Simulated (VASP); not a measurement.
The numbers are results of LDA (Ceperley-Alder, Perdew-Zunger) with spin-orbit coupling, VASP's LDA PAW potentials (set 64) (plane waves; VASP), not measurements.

A VASP calculation is set up with these files.

### POSCAR
```
SnO
1
    3.7673465082     0.0000000000     0.0000000000
    0.0000000000     3.7673465082    -0.0000000000
    0.0000000000    -0.0000000000     4.6397098023
Sn O
2 2
Direct
  1.0000000000   0.5000000000   0.2479298419
  0.5000000000   0.0000000000   0.7520701581
  0.5000000000   0.5000000000   0.0000000000
  0.0000000000   0.0000000000   0.0000000000
```

File KPOINTS:
```
Regular mesh
0
G
  7 7 6
```

KPOINTS_OPT:
```
k-points along high-symmetry lines
5
Line-mode
Reciprocal
  0.000000   0.000000   0.000000 ! GAMMA
  0.000000   0.500000   0.000000 ! X

  0.000000   0.500000   0.000000 ! X
  0.500000   0.500000   0.000000 ! M

  0.500000   0.500000   0.000000 ! M
  0.000000   0.000000   0.000000 ! GAMMA

  0.000000   0.000000   0.000000 ! GAMMA
  0.000000   0.000000   0.500000 ! Z

  0.000000   0.000000   0.500000 ! Z
  0.000000   0.500000   0.500000 ! R

  0.000000   0.500000   0.500000 ! R
  0.500000   0.500000   0.500000 ! A

  0.500000   0.500000   0.500000 ! A
  0.000000   0.000000   0.500000 ! Z

  0.000000   0.500000   0.000000 ! X
  0.000000   0.500000   0.500000 ! R

  0.500000   0.500000   0.000000 ! M
  0.500000   0.500000   0.500000 ! A
```

### INCAR
```
SYSTEM=SnO
PREC=Accurate; ENCUT=520; LREAL=.False.
LASPH=.True.
EDIFF=1E-6; NELM=100; ALGO=Normal
LMAXMIX=4
ISMEAR=0; SIGMA=0.05
GGA_COMPAT=.False.
MAGMOM=0 0 0 0 0 0 0 0 0 0 0 0
LSORBIT=.True.
LWAVE=.False.; LCHARG=.False.
```

POTCAR, in this order: Sn_d O (LDA.64 set). Program: vasp_ncl.

Question: What will the output report for the number of irreducible k-points (NKPTS), number of bands (NBANDS), largest plane-wave count, number of space-group operations, FFT grid (NGX, NGY, NGZ)?

Answer: 
```
Item                                          Result
--------------------------------------  ------------
number of irreducible k-points (NKPTS)            40
number of bands (NBANDS)                          48
largest plane-wave count                        3600
number of space-group operations                  16
FFT grid (NGX, NGY, NGZ)                28 × 28 × 36
```

The structure comes from a computed database's SnO entry (P4/nmm); how it stands against other phases isn't given here. It was relaxed first, which changed the volume by -7 %.
